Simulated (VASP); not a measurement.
GaF:

```
CELL_PARAMETERS angstrom
0.00000 2.57696 2.57696
2.57696 0.00000 2.57696
2.57696 2.57696 0.00000
ATOMIC_POSITIONS crystal
Ga 0.25000 0.25000 0.25000
F 0.00000 0.00000 0.00000
```

The cell was built by a generator and needn't be a form met in nature.

- Program: VASP 6.6.1
- Task: relaxation of cell and atoms
- Functional: revTPSS
- Potentials or basis: VASP PAW PBE potentials, release 64 (Ga_d, F)
- Cutoff: 600 eV
- k mesh: 9 × 9 × 9
- Occupations: gaussian, width 0.05 eV
- Spin: no spin polarisation

At the start: pressure 11.2 GPa; volume 17.11 Å³/atom.

Question: Where does the relaxation end?

Answer: Over 4 steps the energy falls by 129.8 meV/atom and the volume is 21.58 Å³/atom (+26.1 %); space group F-43m (No. 216, to 0.05 Å).

Step by step:
| step | energy change (eV) | largest force (eV/Å) | pressure (GPa) | volume (Å³) |
| --- | --- | --- | --- | --- |
| 1 | 0.0000 | 0.0000 | 11.21 | 34.23 |
| 2 | -0.2420 | 0.0000 | 2.24 | 40.51 |
| 3 | -0.2573 | 0.0000 | -0.74 | 44.16 |
| 4 | -0.2596 | 0.0000 | -0.03 | 43.17 |

Final structure:
```cif
data_structure
_symmetry_space_group_name_H-M 'P 1'
_symmetry_Int_Tables_number 1
_cell_length_a 3.9376
_cell_length_b 3.9376
_cell_length_c 3.9376
_cell_angle_alpha 60.000
_cell_angle_beta 60.000
_cell_angle_gamma 60.000
_cell_volume 43.17
loop_
_atom_site_label
_atom_site_type_symbol
_atom_site_fract_x
_atom_site_fract_y
_atom_site_fract_z
_atom_site_occupancy
Ga1 Ga 0.25000 0.25000 0.25000 1
F1 F 0.00000 0.00000 0.00000 1
```

Caveat: the volume moved by over 15 % at a fixed basis, so the end points are rough; the PAW data sets were made with another functional, which shifts forces and pressure a little.

Time and hardware: the revTPSS cell relaxation behind this (2 atoms in its input) took 5 min of wall time on one MPI rank of Intel Xeon Platinum 8488C (Sapphire Rapids). The command was `mpirun -np 1 vasp_std > vasp.out`. The host was shared, so the time is rough.
